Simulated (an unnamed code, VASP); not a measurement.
# H39C35N11 (amorphous polyacrylonitrile at 300 K): VASP beside the unnamed code, part 2 of 2

Aim: how closely do two programs agree when they are given the same cell, functional and k mesh? The cell is taken from a series of runs on this material, whose earlier steps may have relaxed, scaled, displaced or heated it; both programs get it as it stands.

VASP 6.6.1 and the unnamed code.

So far: The starting structure; the unnamed code: single point, PBE with D3(BJ).

## (3) VASP: single point, PBE with D3(BJ)

Level of this step: PBE with D3(BJ); plane waves and PAW (C, N, H) (VASP).

The same cell, functional, mesh and smearing now go to VASP, with its own data sets.

Lines of VASP's logs that name or quote its potential files are left out.

File INCAR:

```
SYSTEM = H39C35N11
PREC = Accurate
ENCUT = 520
EDIFF = 1E-06
NELM = 120
ISMEAR = -1
SIGMA = 0.05
LREAL = Auto
ALGO = Normal
GGA = PE
IVDW = 12
NBANDS = 353
LORBIT = 11
LWAVE = .FALSE.
LCHARG = .FALSE.
ISIF = 2
LASPH = .TRUE.
GGA_COMPAT = .FALSE.
EFERMI = MIDGAP
```

File POSCAR:

```
H39C35N11
1.0
   12.0328200000      0.0000000000      0.0000000000
    0.0000000000     12.0328200000      0.0000000000
    0.0000000000      0.0000000000     12.0328200000
C N H
70 22 78
Direct
    0.8422000000      0.8216100000      0.2367600000
    0.8888900000      0.9428500000      0.2325700000
    0.9646700000      0.9689100000      0.3274800000
    0.9095500000      0.9299300000      0.4274000000
    0.9910800000      0.0920200000      0.3560000000
    0.0441900000      0.1571900000      0.2594000000
    0.9665700000      0.1670000000      0.1611900000
    0.0841000000      0.2763700000      0.2898100000
    0.1573100000      0.2728000000      0.3897800000
    0.0917100000      0.2981600000      0.4888000000
    0.2577700000      0.3549400000      0.3748800000
    0.2261900000      0.4682600000      0.4258800000
    0.2374100000      0.4683600000      0.5500600000
    0.3110300000      0.5537000000      0.3777400000
    0.2901100000      0.6728800000      0.4167700000
    0.1792000000      0.7100500000      0.3896900000
    0.3783900000      0.7376200000      0.3578700000
    0.3932400000      0.8520800000      0.4029000000
    0.3069600000      0.9272300000      0.3602000000
    0.5159700000      0.8863100000      0.3840400000
    0.5485600000      0.9511800000      0.2849700000
    0.5225600000      0.8806400000      0.1877800000
    0.4984600000      0.0658400000      0.2659000000
    0.5664600000      0.1437300000      0.2000400000
    0.6612000000      0.1828700000      0.2691900000
    0.4957300000      0.2460700000      0.1584300000
    0.5676300000      0.3410300000      0.1051000000
    0.5925600000      0.3079200000      0.9888600000
    0.5107500000      0.4565800000      0.1014800000
    0.4073700000      0.4794200000      0.0258900000
[... 134 atom lines left out ...]
    0.1385800000      0.2455100000      0.8988600000
    0.0919100000      0.2849400000      0.7716700000
    0.2862500000      0.3300800000      0.8006400000
    0.3371200000      0.1722400000      0.9419600000
    0.4297600000      0.1969500000      0.8288300000
    0.3469900000      0.0845700000      0.8199000000
```

File KPOINTS:

```
Automatic mesh
0
Gamma
1 1 1
0 0 0
```

Potentials, in the order of the species: C, N and H (PBE family, release 64).

Command:

```sh
> export OMP_NUM_THREADS=3
> mpirun -np 1 vasp_gam
```

Numbers of over 12 decimals in the logs are rounded to 6 here.

What it wrote:

```text
[banner, memory and clock lines left out]
running    1 mpi-ranks, on    1 nodes
[...]
Offloading initialized ...    1 GPUs detected
[...]
LDA part: xc-table for (Slater+PW92), standard interpolation
 POSCAR, INCAR and KPOINTS ok, starting setup
[...]
entering main loop
       N       E                     dE             d eps       ncg     rms          rms(c)
DAV:   1     0.327500192580E+04    0.32750E+04   -0.24627E+05   722   0.124E+03
DAV:   2    -0.782953851985E+03   -0.40580E+04   -0.38408E+04   883   0.293E+02
DAV:   3    -0.116476610810E+04   -0.38181E+03   -0.37746E+03   884   0.906E+01
DAV:   4    -0.117469998380E+04   -0.99339E+01   -0.98845E+01   884   0.165E+01
[...]
DAV:  18    -0.107941819720E+04   -0.36916E-05   -0.77594E-05   868   0.167E-02    0.873E-03
DAV:  19    -0.107941819604E+04    0.11626E-05   -0.52916E-06   844   0.576E-03    0.457E-03
DAV:  20    -0.107941819586E+04    0.17744E-06   -0.16034E-06   596   0.346E-03
   1 F= -.10911376E+04 E0= -.10911376E+04  d E =0.000000E+00
```

Hardware: 1 × NVIDIA H100 80GB HBM3 (shared with other runs) with 1 MPI rank × 3 threads of AMD EPYC 7R13 (Zen 3), shared host.

From OUTCAR (step 3):

```text
  FREE ENERGIE OF THE ION-ELECTRON SYSTEM (eV)
  ---------------------------------------------------
  free  energy   TOTEN  =     -1091.1376094412 eV

  energy  without entropy=    -1091.1376094412  energy(sigma->0) =    -1091.13760944
```

The run ends at a pressure of 2.88 GPa, with forces up to 4.9 eV/Å.

## (4) Comparison

Known differences besides the potentials themselves: the cutoff is 420 eV in the unnamed code and 520 eV in VASP (PREC = Accurate, projectors in real space). Total energies have different zeros and are not compared.

Compared:

```csv
quantity,unnamed code,VASP,difference
gap on the k mesh (eV),5.208,5.207,+0.001
```

Forces on 7 of the 170 atoms, those with the largest forces and the largest differences (eV/Å; atoms numbered as in POSCAR):

```csv
atom,"unnamed code x, y, z","VASP x, y, z"
C28,"-0.236, 1.012, 3.644","-0.382, 1.176, 4.187"
C35,"2.376, 3.617, 1.546","2.363, 3.644, 1.550"
C40,"-1.800, 0.180, -4.571","-1.790, 0.176, -4.554"
C63,"-1.510, 3.473, -0.858","-1.422, 3.190, -0.799"
N79,"0.565, -1.014, -2.988","0.715, -1.183, -3.530"
N86,"-0.239, 2.437, -2.022","-0.269, 2.885, -2.369"
H105,"2.659, -1.519, 1.636","2.664, -1.523, 1.638"
```

The forces differ by 125 meV/Å r.m.s., which is 12.7 % of the r.m.s. force of 0.985 eV/Å (both taken over all components). A gap on the mesh is an upper bound, since the band edges may lie between its points.

## (5) Results

```json
{
 "r.m.s. force difference (single point, PBE with D3(BJ))": "13 % of the r.m.s. force"
}
```

The r.m.s. force difference is 13 % of the r.m.s. force (single point, PBE with D3(BJ)), beyond the 3 % picked in this series as the mark of a large difference. What causes the difference of the single point, PBE with D3(BJ) pair stays open here. How closely two codes agree says nothing of how well the functional describes the real material.

[Lines on the potential files, build, host, timing and source positions are cut from VASP's logs without a mark.]

[Logs are printed without paths, hosts, clocks, repeated set-up lines and the standing remarks that a program may print on its own settings, such as how far it seeks lower states.]

[Hosts, paths, dates, database ids (printed as entryN), source tags and the programs' standing remarks are cut or masked in the printed files.]

[VASP runs that did not converge can be left out without a line of their own.]
